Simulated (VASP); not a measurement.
Level of theory: LDA (Ceperley-Alder, Perdew-Zunger) with spin-orbit coupling, VASP's LDA PAW potentials (set 64) (plane waves; VASP 6.6.1).

VASP input:

### KPOINTS_OPT
```
k-points along high-symmetry lines
5
Line-mode
Reciprocal
  0.000000   0.000000   0.000000 ! GAMMA
  0.500000  -0.000000   0.000000 ! M

  0.500000  -0.000000   0.000000 ! M
  0.333333   0.333333   0.000000 ! K

  0.333333   0.333333   0.000000 ! K
  0.000000   0.000000   0.000000 ! GAMMA

  0.000000   0.000000   0.000000 ! GAMMA
  0.000000   0.000000   0.500000 ! A

  0.000000   0.000000   0.500000 ! A
  0.500000  -0.000000   0.500000 ! L

  0.500000  -0.000000   0.500000 ! L
  0.333333   0.333333   0.500000 ! H

  0.333333   0.333333   0.500000 ! H
  0.000000   0.000000   0.500000 ! A

  0.500000  -0.000000   0.500000 ! L
  0.500000  -0.000000   0.000000 ! M

  0.333333   0.333333   0.500000 ! H
  0.333333   0.333333   0.000000 ! K
```

INCAR:
```
SYSTEM = CdI2
PREC = Accurate
ENCUT = 400
EDIFF = 1E-6
NELM = 100
ALGO = Normal
LREAL = .FALSE.
LASPH = .TRUE.
ISMEAR = 0
SIGMA = 0.05
LMAXMIX = 4
LWAVE = .FALSE.
LCHARG = .FALSE.
LSORBIT = .TRUE.
MAGMOM = 0 0 0 0 0 0 0 0 0
GGA_COMPAT = .FALSE.
```

KPOINTS:
```
Automatic mesh
0
Gamma
6 6 3
0 0 0
```

**POSCAR**
```
CdI2
4.1666990
  0.5000000210  -0.8660255057   0.0000000000
  0.5000000210   0.8660255057   0.0000000000
  0.0000000000   0.0000000000   1.5942342026
Cd I
1 2
Cart
  0.0000000000   0.0000000000   0.0000000000
  0.5000000210   0.2886757459   0.4060756807
  0.5000000210  -0.2886757459   1.1881585219
```

POTCAR, in this order: Cd I (LDA.64 set). Program: vasp_ncl.

The path is coarsely sampled, so an indirect gap can come out somewhat too large.

**Question.** What does the run give for the energy per atom (σ→0), band gap (over mesh and band path)?

**Answer.** 
| Property | Result |
|---|---|
| energy per atom (σ→0) | -2.495 eV/atom |
| band gap (over mesh and band path) | 1.88 eV |

File OSZICAR:
```
...
DAV:   9    -0.748558521866E+01    0.19777E-02   -0.33470E-03  1202   0.543E-01    0.312E-01
DAV:  10    -0.748548841160E+01    0.96807E-04   -0.11795E-03  1274   0.228E-01    0.138E-01
DAV:  11    -0.748549384216E+01   -0.54306E-05   -0.28950E-05  1450   0.412E-02    0.241E-02
DAV:  12    -0.748549342740E+01    0.41476E-06   -0.41945E-06  1308   0.226E-02
   1 F= -.74854934E+01 E0= -.74854934E+01  d E =-.348946E-16  mag=    -0.0000     0.0000     0.0000
       N       E                     dE             ncg
       N       E                     dE             ncg
       N       E                     dE             ncg
```

The compound is CdI2 in the 1T layered structure. It was relaxed first, which changed the volume by -6 %.
